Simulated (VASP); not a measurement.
Output of a VASP run:

**OUTCAR**
```
 ion  position               nearest neighbor table
   1  0.000  0.000  0.285-  11 1.89  11 1.89  12 2.07  12 2.07   3 2.72   2 2.77   2 2.77   2 2.77
                             2 2.77
   2  0.500  0.500  0.324-  12 2.01  12 2.01  11 2.06  11 2.06  14 2.13  14 2.13   1 2.77   1 2.77
                             1 2.77   1 2.77
   3  0.000  0.000  0.377-  13 2.03  13 2.03  14 2.06  14 2.06  11 2.10  11 2.10   1 2.72   4 2.90
                             4 2.90   4 2.90   4 2.90   5 2.91
   4  0.500  0.500  0.425-  14 2.05  14 2.05  13 2.06  13 2.06  16 2.08  16 2.08   3 2.90   3 2.90
                             3 2.90   3 2.90
   5  0.000  0.000  0.475-  15 2.05  15 2.05  16 2.06  16 2.06  13 2.08  13 2.08   3 2.91   6 2.91
                             6 2.91   6 2.91   6 2.91
   6  0.500  0.500  0.525-  16 2.05  16 2.05  15 2.06  15 2.06  18 2.08  18 2.08   8 2.91   5 2.91
                             5 2.91   5 2.91   5 2.91
   7  0.000  0.000  0.575-  17 2.05  17 2.05  18 2.06  18 2.06  15 2.08  15 2.08   8 2.90   8 2.90
                             8 2.90   8 2.90
   8  0.500  0.500  0.623-  18 2.03  18 2.03  17 2.06  17 2.06  20 2.10  20 2.10  10 2.72   7 2.90
                             7 2.90   7 2.90   7 2.90   6 2.91
   9  0.000  0.000  0.676-  19 2.01  19 2.01  20 2.06  20 2.06  17 2.13  17 2.13  10 2.77  10 2.77
                            10 2.77  10 2.77
  10  0.500  0.500  0.715-  20 1.89  20 1.89  19 2.07  19 2.07   8 2.72   9 2.77   9 2.77   9 2.77
                             9 2.77
  11  0.500  0.000  0.326-   1 1.89   1 1.89   2 2.06   2 2.06   3 2.10   3 2.10
  12  0.000  0.500  0.277-   2 2.01   2 2.01   1 2.07   1 2.07
  13  0.500  0.000  0.425-   3 2.03   3 2.03   4 2.06   4 2.06   5 2.08   5 2.08
  14  0.000  0.500  0.376-   4 2.05   4 2.05   3 2.06   3 2.06   2 2.13   2 2.13
  15  0.500  0.000  0.524-   5 2.05   5 2.05   6 2.06   6 2.06   7 2.08   7 2.08
  16  0.000  0.500  0.476-   6 2.05   6 2.05   5 2.06   5 2.06   4 2.08   4 2.08
  17  0.500  0.000  0.624-   7 2.05   7 2.05   8 2.06   8 2.06   9 2.13   9 2.13
  18  0.000  0.500  0.575-   8 2.03   8 2.03   7 2.06   7 2.06   6 2.08   6 2.08
  19  0.500  0.000  0.723-   9 2.01   9 2.01  10 2.07  10 2.07
  20  0.000  0.500  0.674-  10 1.89  10 1.89   9 2.06   9 2.06   8 2.10   8 2.10
  LATTYP: Found a simple orthorhombic cell.
 ALAT       =     2.9133829970
 B/A-ratio  =     1.4142135982
 C/A-ratio  =    10.1239623123
 Subroutine PRICEL returns:
 Original cell was already a primitive cell.
 Subroutine GETGRP returns: Found  8 space group operations
The static configuration has the point symmetry C_2v.
 The point group associated with its full space group is D_2h.
The dynamic configuration has the point symmetry C_2v.
 Subroutine INISYM returns: Found  8 space group operations
 Subroutine IBZKPT returns following result:
 Found     20 irreducible k-points:

 Following reciprocal coordinates:
            Coordinates               Weight
  0.000000  0.000000  0.000000      1.000000
  0.111111  0.000000  0.000000      2.000000
  0.222222  0.000000  0.000000      2.000000
  0.333333  0.000000  0.000000      2.000000
  0.444444  0.000000  0.000000      2.000000
  0.000000  0.142857  0.000000      2.000000
  0.111111  0.142857  0.000000      4.000000
  0.222222  0.142857  0.000000      4.000000
  0.333333  0.142857  0.000000      4.000000
  0.444444  0.142857  0.000000      4.000000
  0.000000  0.285714  0.000000      2.000000
  0.111111  0.285714  0.000000      4.000000
  0.222222  0.285714  0.000000      4.000000
  0.333333  0.285714  0.000000      4.000000
  0.444444  0.285714  0.000000      4.000000
  0.000000  0.428571  0.000000      2.000000
  0.111111  0.428571  0.000000      4.000000
  0.222222  0.428571  0.000000      4.000000
  0.333333  0.428571  0.000000      4.000000
  0.444444  0.428571  0.000000      4.000000
   k-points           NKPTS =     20   k-points in BZ     NKDIM =     20   number of bands    NBANDS=    108
   number of dos      NEDOS =    301   number of ions     NIONS =     20
   total plane-waves  NPLWV =  61440
   dimension x,y,z NGX =    16 NGY =   24 NGZ =  160
   dimension x,y,z NGXF=    32 NGYF=   48 NGZF=  320
   ions per type =              10  10
   PREC   = normal    normal or accurate (medium, high low for compatibility)
   ISTART =      0    job   : 0-new  1-cont  2-samecut
   ICHARG =      2    charge: 1-file 2-atom 10-const
   ISPIN  =      1    spin polarized calculation?
   LNONCOLLINEAR =      F non collinear calculations
   LSORBIT =      F    spin-orbit coupling
   INIWAV =      1    electr: 0-lowe 1-rand  2-diag
...
```

File OSZICAR:
```
...
DAV:   6    -0.190399067371E+03   -0.88752E-05   -0.33540E-04  5868   0.112E-01    0.742E-02
DAV:   7    -0.190399055676E+03    0.11695E-04   -0.44510E-04  5616   0.115E-01    0.563E-02
DAV:   8    -0.190399041529E+03    0.14148E-04   -0.17089E-04  4648   0.676E-02    0.424E-02
DAV:   9    -0.190399031337E+03    0.10192E-04   -0.68686E-05  4300   0.483E-02    0.155E-02
DAV:  10    -0.190399030593E+03    0.74367E-06   -0.79980E-06  2636   0.165E-02
  27 F= -.19039903E+03 E0= -.19039981E+03  d E =-.222058E-02
       N       E                     dE             d eps       ncg     rms          rms(c)
DAV:   1    -0.190395555134E+03    0.34762E-02   -0.10027E+00  4856   0.634E+00    0.250E-01
DAV:   2    -0.190410411753E+03   -0.14857E-01   -0.10008E-01  5480   0.140E+00    0.117E+00
DAV:   3    -0.190400773064E+03    0.96387E-02   -0.44619E-02  5768   0.917E-01    0.378E-01
DAV:   4    -0.190400268812E+03    0.50425E-03   -0.72425E-03  5636   0.434E-01    0.263E-01
DAV:   5    -0.190400396563E+03   -0.12775E-03   -0.17554E-03  5632   0.249E-01    0.291E-01
DAV:   6    -0.190400549571E+03   -0.15301E-03   -0.29165E-03  5848   0.331E-01    0.296E-01
DAV:   7    -0.190400004503E+03    0.54507E-03   -0.35792E-03  5716   0.294E-01    0.838E-02
DAV:   8    -0.190399955814E+03    0.48688E-04   -0.46621E-04  5336   0.957E-02    0.402E-02
DAV:   9    -0.190399957881E+03   -0.20661E-05   -0.11460E-04  4804   0.570E-02    0.275E-02
DAV:  10    -0.190399954771E+03    0.31093E-05   -0.15644E-05  3344   0.252E-02
  28 F= -.19039995E+03 E0= -.19040065E+03  d E =-.924178E-03
       N       E                     dE             d eps       ncg     rms          rms(c)
DAV:   1    -0.190398679594E+03    0.12783E-02   -0.32069E-01  4880   0.359E+00    0.144E-01
DAV:   2    -0.190403766449E+03   -0.50869E-02   -0.33378E-02  5480   0.803E-01    0.695E-01
DAV:   3    -0.190400348302E+03    0.34181E-02   -0.15739E-02  5752   0.549E-01    0.216E-01
DAV:   4    -0.190400179854E+03    0.16845E-03   -0.23326E-03  5612   0.245E-01    0.147E-01
DAV:   5    -0.190400230514E+03   -0.50660E-04   -0.58345E-04  5540   0.141E-01    0.165E-01
DAV:   6    -0.190400288534E+03   -0.58020E-04   -0.95767E-04  5828   0.191E-01    0.170E-01
DAV:   7    -0.190400108098E+03    0.18044E-03   -0.11381E-03  5724   0.171E-01    0.492E-02
DAV:   8    -0.190400090231E+03    0.17868E-04   -0.13993E-04  4724   0.527E-02    0.142E-02
DAV:   9    -0.190400095051E+03   -0.48198E-05   -0.32246E-05  4036   0.271E-02
  29 F= -.19040010E+03 E0= -.19040075E+03  d E =-.106446E-02
       N       E                     dE             d eps       ncg     rms          rms(c)
DAV:   1    -0.190393213265E+03    0.68770E-02   -0.11365E+00  5088   0.806E+00    0.273E-01
DAV:   2    -0.190406666016E+03   -0.13453E-01   -0.10579E-01  5152   0.152E+00    0.892E-01
DAV:   3    -0.190402971519E+03    0.36945E-02   -0.46359E-02  5792   0.995E-01    0.480E-01
DAV:   4    -0.190401773536E+03    0.11980E-02   -0.18173E-02  5788   0.643E-01    0.351E-01
DAV:   5    -0.190400761726E+03    0.10118E-02   -0.44547E-03  5756   0.389E-01    0.109E-01
DAV:   6    -0.190400829370E+03   -0.67645E-04   -0.92861E-04  5824   0.173E-01    0.135E-01
DAV:   7    -0.190400763956E+03    0.65414E-04   -0.75669E-04  5776   0.144E-01    0.683E-02
DAV:   8    -0.190400740954E+03    0.23002E-04   -0.31326E-04  5144   0.736E-02    0.334E-02
DAV:   9    -0.190400742689E+03   -0.17342E-05   -0.75129E-05  4348   0.440E-02
  30 F= -.19040074E+03 E0= -.19040128E+03  d E =-.647638E-03
```

OUTCAR:
```
------------------------ aborting loop because EDIFF is reached ----------------------------------------
  FORCE on cell =-STRESS in cart. coord.  units (eV):
  Direction    XX          YY          ZZ          XY          YZ          ZX
  --------------------------------------------------------------------------------------
  Total        1.3135003    -20.3079489     -1.7933062      0.0000000      0.0000000      0.0000000
  in kB        5.9440505    -91.9006055     -8.1153409      0.0000000      0.0000000      0.0000000
  external PRESSURE =     -31.3572986 kB  Pullay stress =       0.0000000 kB
  volume of cell :      354.04
      direct lattice vectors                 reciprocal lattice vectors
     2.913382997  0.000000000  0.000000000     0.343243577  0.000000000  0.000000000
     0.000000000  4.120145851  0.000000000     0.000000000  0.242709854  0.000000000
     0.000000000  0.000000000 29.494979663     0.000000000  0.000000000  0.033904075
 POSITION                                       TOTAL-FORCE (eV/Angst)
 -----------------------------------------------------------------------------------
      0.00000      0.00000      8.39832         0.000000      0.000000     -0.007673
      1.45669      2.06007      9.43076         0.000000      0.000000      0.002120
      0.00000      0.00000     11.18781         0.000000      0.000000     -0.020651
      1.45669      2.06007     12.41943         0.000000      0.000000      0.007665
      0.00000      0.00000     14.17419         0.000000      0.000000     -0.006795
      1.45669      2.06007     15.32079         0.000000      0.000000      0.006795
      0.00000      0.00000     17.07555         0.000000      0.000000     -0.007665
      1.45669      2.06007     18.30716         0.000000      0.000000      0.020651
      0.00000      0.00000     20.06421         0.000000      0.000000     -0.002120
      1.45669      2.06007     21.09666         0.000000      0.000000      0.007673
      1.45669      0.00000      9.64067         0.000000      0.000000      0.016353
      0.00000      2.06007      8.09631         0.000000      0.000000     -0.012730
      1.45669      0.00000     12.59990         0.000000      0.000000     -0.014210
      0.00000      2.06007     11.00041         0.000000      0.000000      0.001491
      1.45669      0.00000     15.56235         0.000000      0.000000     -0.004718
      0.00000      2.06007     13.93263         0.000000      0.000000      0.004718
      1.45669      0.00000     18.49457         0.000000      0.000000     -0.001491
      0.00000      2.06007     16.89508         0.000000      0.000000      0.014210
      1.45669      0.00000     21.39867         0.000000      0.000000      0.012730
      0.00000      2.06007     19.85431         0.000000      0.000000     -0.016353
 -----------------------------------------------------------------------------------
    total drift:                                0.000000      0.000000     -0.000000
  FREE ENERGIE OF THE ION-ELECTRON SYSTEM (eV)
  ---------------------------------------------------
  free  energy   TOTEN  =      -190.4007426885 eV

  energy  without entropy=     -190.4023529299  energy(sigma->0) =     -190.40127944

 reached required accuracy - stopping structural energy minimisation
```
(Selected blocks of OUTCAR.)

### POSCAR
```
VN(110) slab
1
    2.9133829970    -0.0000000000    -0.0000000000
   -0.0000000000     4.1201458511     0.0000000000
    0.0000000000     0.0000000000    29.4949796628
V N
10 10
Direct
  0.0000000000   0.0000000000   0.2848103332
  0.5000000000   0.5000000000   0.3236800458
  0.0000000000   0.0000000000   0.3769326697
  0.5000000000   0.5000000000   0.4252334646
  0.0000000000   0.0000000000   0.4754890983
  0.5000000000   0.5000000000   0.5245109017
  0.0000000000   0.0000000000   0.5747665354
  0.5000000000   0.5000000000   0.6230673303
  0.0000000000   0.0000000000   0.6763199542
  0.5000000000   0.5000000000   0.7151896668
  0.5000000000   0.0000000000   0.3255617321
  0.0000000000   0.5000000000   0.2765196629
  0.5000000000   0.0000000000   0.4250619140
  0.0000000000   0.5000000000   0.3763160559
  0.5000000000   0.0000000000   0.5243026393
  0.0000000000   0.5000000000   0.4756973607
  0.5000000000   0.0000000000   0.6236839441
  0.0000000000   0.5000000000   0.5749380860
  0.5000000000   0.0000000000   0.7234803371
  0.0000000000   0.5000000000   0.6744382679
```

Reconstruct the remaining input files.

Several could match; the one computed here: the input of the run itself, PBE GGA, plane waves, VASP's PBE PAW potentials (set 64).

KPOINTS:
```
Automatic mesh
0
Gamma
9 7 1
0 0 0
```

INCAR:
```
SYSTEM  =  VN(110) slab
LASPH  =  .TRUE.   ! aspherical one-centre terms
ISIF  =  2
IDIPOL  =  3
ENCUT  =  450   ! plane-wave cut-off (eV)
LDIPOL  =  .TRUE.
ALGO  =  Normal   ! blocked Davidson
LREAL  =  Auto
LCHARG  =  .FALSE.
GGA  =  PE   ! PBE
EDIFFG  =  -0.03   ! ionic stop
SIGMA  =  0.1   ! width (eV)
ISMEAR  =  1   ! Methfessel-Paxton
NELM  =  100   ! most electronic steps
LMAXMIX  =  4   ! l cut-off of mixed one-centre charges
NSW  =  120
DIPOL  =  0.5 0.5 0.5
EDIFF  =  1E-5   ! SCF stop (eV)
IBRION  =  2   ! conjugate gradients
NELMIN  =  4
LWAVE  =  .TRUE.
PREC  =  Normal
```

POTCAR, in this order: V_sv N (PBE.64 set). Program: vasp_std.

At this cut-off the stress carries a Pulay error, which pulls relaxed volumes low.

The cell is a thin slab with vacuum, built from VN (rock salt, which distorts at low temperature): (110) face. The run is not spin-polarised, so no magnetic state was tried.
